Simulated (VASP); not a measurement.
These are optB88-vdW, VASP's PBE PAW potentials (set 64) (plane waves; VASP) values and carry that method's errors.

Input for VASP

KPOINTS:
```
Automatic mesh
0
Gamma
14 14 14
0 0 0
```

### INCAR
```
ISMEAR = 1   ! Methfessel-Paxton
NELM = 100   ! most electronic steps
ISIF = 2   ! forces and stress, cell fixed
LUSE_VDW = T
LWAVE = F
SIGMA = 0.1   ! width (eV)
PREC = Accurate
ALGO = Normal
ENCUT = 520   ! plane-wave cut-off (eV)
GGA = BO
EDIFF = 1E-7   ! SCF stop (eV)
SYSTEM = NbC
LREAL = F
PARAM1 = 0.1833333333
LASPH = T
PARAM2 = 0.22
AGGAC = 0.0
LCHARG = F
LMAXMIX = 4
```

**POSCAR**
```
NbC
1
    0.0000000000     2.2225060767     2.2225060767
    2.2225060767     0.0000000000     2.2225060767
    2.2225060767     2.2225060767     0.0000000000
Nb C
1 1
Direct
  0.0000000000   0.0000000000   0.0000000000
  0.5000000000   0.5000000000   0.5000000000
```

POTCAR, in this order: Nb_sv C (PBE.64 set). Program: vasp_std.

Question: Predict the energy per atom (σ→0), pressure, band gap (on the k-mesh).

Answer: 
```yaml
energy per atom (σ→0): -8.239 eV/atom
band gap (on the k-mesh): none (metal, semimetal or under 0.01 eV)
pressure: 9.69 GPa
```

**OSZICAR**
```
...
DAV:   8    -0.164808679893E+02   -0.49538E-02   -0.11249E-01  3176   0.377E+00    0.881E-01
DAV:   9    -0.164773345881E+02    0.35334E-02   -0.19299E-02  3568   0.118E+00    0.255E-01
DAV:  10    -0.164779031511E+02   -0.56856E-03   -0.13942E-03  3448   0.436E-01    0.148E-01
DAV:  11    -0.164777684667E+02    0.13468E-03   -0.62932E-04  3196   0.186E-01    0.239E-02
DAV:  12    -0.164777707950E+02   -0.23283E-05   -0.32597E-05  3668   0.749E-02    0.581E-03
DAV:  13    -0.164777703567E+02    0.43833E-06   -0.92420E-07  3672   0.108E-02    0.436E-03
DAV:  14    -0.164777703214E+02    0.35305E-07   -0.23452E-07  2340   0.815E-03
   1 F= -.16477770E+02 E0= -.16477485E+02  d E =-.855731E-03
```

The compound is NbC in the rock salt structure. This cell is one point of a volume scan, at 0.97 of the reference volume. The electron count is odd and the run is not spin-polarised, which forces a metal.
